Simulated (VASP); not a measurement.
Calculation: r2SCAN meta-GGA, VASP's PBE PAW potentials (set 64) (plane waves; VASP).

Gaps are without spin-orbit coupling.

```json
{
  "volume_per_atom": "9.01 Å³/atom",
  "band gap (over mesh and band path)": "5.08 eV",
  "smallest direct gap (over mesh and band path)": "5.08 eV"
}
```

Problem. Which relaxed crystal gives these values?
(A) Zn3CdS4, P-43m (215)
(B) BaZrO3, Pm-3m (221)
(C) Sr3SbN, Pm-3m (221)
(D) Al2O3, R3m (160)

Solution. D, Al2O3, R3m (160). This is another polymorph than corundum (R-3c), the stable form of Al2O3, so the values aren't corundum's.
